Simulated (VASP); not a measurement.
# How uniaxial stress along [111] changes InAs (F-43m)

Wanted: the response of InAs to uniaxial stress along [111], as a table, with a fit that predicts a row left out.

Method: PBEsol; plane waves and PAW (In_d, As), in the first sound run; inputs show where later runs differ, in VASP 6.6.1.

Most raw output is cut from this account.

## 1. Set-up

The structure is cubic, space group F-43m (No. 216). Conventional cell: a = 6.058 Å, b = 6.058 Å, c = 6.058 Å, α = 90.00°, β = 90.00°, γ = 90.00°. In has 4 As at 2.62 Å nearest. Nearest to As lie 4 In at 2.62 Å. Farther neighbours are not listed.

## 2. Relax the crystal, PBEsol

The series starts from the cell that this level prefers, so that zero strain is near zero stress.

This step took 2 runs in a row; the last is shown.

Level: PBEsol; plane waves and PAW (In_d, As).

File INCAR:

```
SYSTEM = InAs
PREC = Accurate
ENCUT = 450
EDIFF = 1E-07
NELM = 120
ISMEAR = 0
SIGMA = 0.02
LREAL = .FALSE.
ALGO = Normal
GGA = PS
NBANDS = 15
LASPH = .TRUE.
LORBIT = 11
LWAVE = .FALSE.
LCHARG = .FALSE.
KPAR = 16
IBRION = 2
NSW = 40
ISIF = 3
EDIFFG = -0.005
POTIM = 0.4
```

File POSCAR:

```
InAs
1.0
    0.0000000000      3.0456045430      3.0456045430
    3.0456045430      0.0000000000      3.0456045430
    3.0456045430      3.0456045430      0.0000000000
In As
1 1
Direct
    0.0000000000      0.0000000000      0.0000000000
    0.2500000000      0.2500000000      0.2500000000
```

File KPOINTS:

```
Automatic mesh
0
Gamma
9 9 9
0 0 0
```

The projector-augmented-wave data sets are In_d and As (PBE family, release 64).

Run with:

```
> mpirun -np 16 vasp_std
```

Elapsed: 12 s, on 16 MPI ranks of AMD EPYC 7R43, shared host; peak memory 2.5 GiB.

Read from the output:

```
energy(sigma→0) of the program : -8.4890 eV
stress, compression positive   : 0.01 along [111], 0.01 across it (mean), GPa
volume                         : 56.500 Å³
ionic steps                    : 1
```

## 3. Strain across the axis, PBEsol

One member in full: the axis is strained by -1.5 %, and the two directions across it are strained alike until their mean stress is under 0.012 GPa or five steps are spent.

This step took 3 runs, each at a new trial strain with the atoms of the one before; the last is shown.

Level: PBEsol; plane waves and PAW (In_d, As); cell typed or built by script.

INCAR, as its differences from that of step 2:

```diff
@@ -15,7 +15,7 @@
 LCHARG = .FALSE.
-KPAR = 16
-IBRION = 2
-NSW = 40
-ISIF = 3
-EDIFFG = -0.005
-POTIM = 0.4
+KPAR = 4
+IBRION = 1
+NSW = 25
+ISIF = 2
+EDIFFG = -0.004
+POTIM = 0.3
```

File POSCAR:

```
InAs
1.0
   -0.0381159910      3.0189784700      3.0189784700
    3.0189784700     -0.0381159910      3.0189784700
    3.0189784700      3.0189784700     -0.0381159910
In As
1 1
Direct
    0.9988340820      0.9988340820      0.9988340820
    0.2511659180      0.2511659180      0.2511659180
```

KPOINTS is that of step 2.

Run with:

```
> mpirun -np 4 vasp_std
```

It took 47 s on 4 MPI ranks; peak memory 0.68 GiB.

This run gave:

| Quantity | Value |
| --- | --- |
| energy(sigma→0) of the program | -8.4856 eV |
| stress, compression positive | 1.28 along [111], 0.01 across it (mean), GPa |
| ionic steps | 2 |

## 4. Band edges, HSE06

Short lines in KPOINTS_OPT sample the zone centre along and across the axis, for masses, and the other valleys.

Level: HSE06; plane waves and PAW (In_d, As); cell typed or built by script.

File INCAR:

```
SYSTEM = InAs
PREC = Accurate
ENCUT = 450
EDIFF = 1E-06
NELM = 100
ISMEAR = 0
SIGMA = 0.02
LREAL = .FALSE.
ALGO = Normal
LHFCALC = .TRUE.
AEXX = 0.25
GGA = PE
HFSCREEN = 0.2
LASPH = .TRUE.
NBANDS = 14
PRECFOCK = Fast
LWAVE = .FALSE.
LCHARG = .FALSE.
KPAR = 4
```

File POSCAR:

```
InAs
1.0
   -0.0381159910      3.0189784700      3.0189784700
    3.0189784700     -0.0381159910      3.0189784700
    3.0189784700      3.0189784700     -0.0381159910
In As
1 1
Direct
    0.9988478305      0.9988478305      0.9988478305
    0.2511521695      0.2511521695      0.2511521695
```

File KPOINTS:

```
Automatic mesh
0
Gamma
4 4 4
0 0 0
```

File KPOINTS_OPT:

```
Line mode
6
Line-mode
Reciprocal
  0.00000000   0.00000000   0.00000000
  0.02756571   0.02756571   0.02756571

  0.00000000   0.00000000   0.00000000
 -0.01720220   0.01720220   0.00000000

  0.31000000   0.31000000   0.00000000
  0.50000000   0.50000000   0.00000000

  0.00000000   0.31000000   0.31000000
  0.00000000   0.50000000   0.50000000

  0.45000000   0.45000000   0.45000000
  0.50000000   0.50000000   0.50000000

  0.45000000   0.00000000   0.00000000
  0.50000000   0.00000000   0.00000000

  0.42500000   0.42500000   0.00000000
  0.42469668   0.44902427   0.02402427

  0.50000000   0.50000000   0.50000000
  0.48279780   0.51720220   0.50000000
```

Run with:

```
> mpirun -np 4 vasp_std
```

Elapsed: 7.3 min, on 4 MPI ranks; peak memory 0.99 GiB.

Read from the output:

```
energy(sigma→0) of the program : -9.1347 eV
```

## 5. The table

Hybrid runs start from orbitals of a short PBEsol run, not shown.

The other members went through these steps as far as the tables show, with the same cutoff and, step by step, the same mesh; 42 runs are not shown. The session took 6.5 core hours (wall time by ranks) on a shared machine.

```csv
strain along the axis (%),strain across the axis (%),"stress along the axis, tension positive (GPa)",energy above the unstrained row (meV/atom)
-2.000,0.505,-1.709,3.019
-1.500,0.377,-1.277,1.675
-1.000,0.255,-0.836,0.732
-0.500,0.130,-0.418,0.177
0,0.000,-0.006,0.000
0.500,-0.118,0.422,0.173
1.000,-0.231,0.865,0.732
1.500,-0.345,1.292,1.670
2.000,-0.452,1.731,2.997
```

Slopes at zero strain, from cubics through all rows: strain ratio -0.245, stress over strain 85 GPa.

Band edges at HSE06, counted from the valence-band top at Γ, with one row partly withheld:

```csv
strain along the axis (%),gap (eV),conduction band at Γ (eV),Δ or X valley along z (eV),Δ or X valley along x (eV),L valley along [111] (eV),L valley along [-111] (eV),second valence level below the top (eV),third valence level below the top (eV)
-2.000,0.413,0.415,2.028,2.028,1.332,1.631,0.164,0.164
-1.500,0.426,0.427,2.069,2.069,1.407,1.631,0.126,0.126
-1.000,0.438,0.438,2.108,2.108,1.481,1.631,0.087,0.087
-0.500,0.453,0.453,2.147,2.147,?,1.634,0.044,0.044
0,0.468,0.468,2.181,2.181,1.638,1.638,0.000,0.000
0.500,0.437,0.437,2.169,2.169,1.671,1.598,0.000,0.043
1.000,0.406,0.406,2.153,2.153,1.703,1.559,0.000,0.086
1.500,0.372,0.372,2.133,2.133,1.734,1.518,0.000,0.132
2.000,0.338,0.338,2.111,2.111,1.764,1.478,0.000,0.176
```

Conduction masses, in electron masses:

```csv
strain along the axis (%),"conduction mass at Γ, along the axis","conduction mass at Γ, across it","L [111] mass, longitudinal","L [111] mass, transverse along [1-10]"
-2.000,0.030,0.033,1.720,0.114
-1.500,0.030,0.032,1.762,0.115
-1.000,0.030,0.031,1.827,0.116
-0.500,0.029,0.030,1.832,0.116
0,0.029,0.029,1.880,0.117
0.500,0.029,0.028,1.923,0.117
1.000,0.029,0.027,1.984,0.118
1.500,0.029,0.026,2.035,0.118
2.000,0.029,0.025,2.090,0.118
```

## 6. Fit and prediction

The quantity to fit is the splitting of the L valleys ([111] less [-111]) at HSE06: -0.299, -0.224, -0.151, 0.000, 0.073, 0.144, 0.216, 0.286 eV in the rows shown.

Fitting a parabola to the 8 known rows (d: strain along the axis less the strain across it, in %) gives E = − 4.90e-4 d² + 0.1182 d − 4.25e-4 in eV; the residuals are 5.6e-4 eV r.m.s.

At d = -0.6300 this predicts -0.0751 eV.

## 7. Prediction against calculation

The calculation gives -0.0752 eV, so the prediction is 0.0001 eV too high.

The splitting is Ξu times 8/9 of d, with d as a fraction, so the linear term gives Ξu = 13.3 eV.

## 8. Summary of results

| Quantity | Value |
| --- | --- |
| Poisson ratio | 0.245 |
| Young's modulus along the axis | 85 GPa |
| gap of the unstrained cell, HSE06 | 0.47 eV |
| shear deformation potential Ξu of the L valleys | 13.3 eV |
| error of the predicted row | 0.1 meV |

As a check, the curvature of the energy gives 83 GPa for the same modulus (energy per volume = E/2 × strain²), 2 % from the slope of the stress. At HSE06 the lowest conduction valley is Γ throughout, and the gap runs between 0.34 and 0.47 eV. The gap at PBEsol is under 0.05 eV in some or all rows and is left out; the elastic columns come from such cells and can be uneven. Hole masses are left out throughout, since the top bands are degenerate or cross in many series; of conduction masses, those of the Γ, L and (for Si and Ge under (001) strain) Δ valleys are kept where they change by under an eighth between rows. HSE06 ran on a coarser mesh than the semilocal levels. Spin-orbit coupling is left out at HSE06, so the valence splittings there lack it. Δ or X levels are the lowest on their line, refined by a parabola unless they lie at X; the gap is read from all points sampled and can differ from the lowest valley by some meV, or by tens of meV where strain moves the valence top off Γ. Temperature, zero-point motion and excitons are left out.

[Lines on the potential files, build, host, timing and source positions are cut from VASP's logs without a mark.]

[Logs are printed without paths, hosts, clocks, repeated set-up lines and the standing remarks that a program may print on its own settings, such as how far it seeks lower states.]

[Hosts, paths, dates, database ids (printed as entryN), source tags and the programs' standing remarks are cut or masked in the printed files.]

[In band tables of VASP the shares of atoms and orbitals are scaled to a sum of 1 inside the atoms' spheres.]
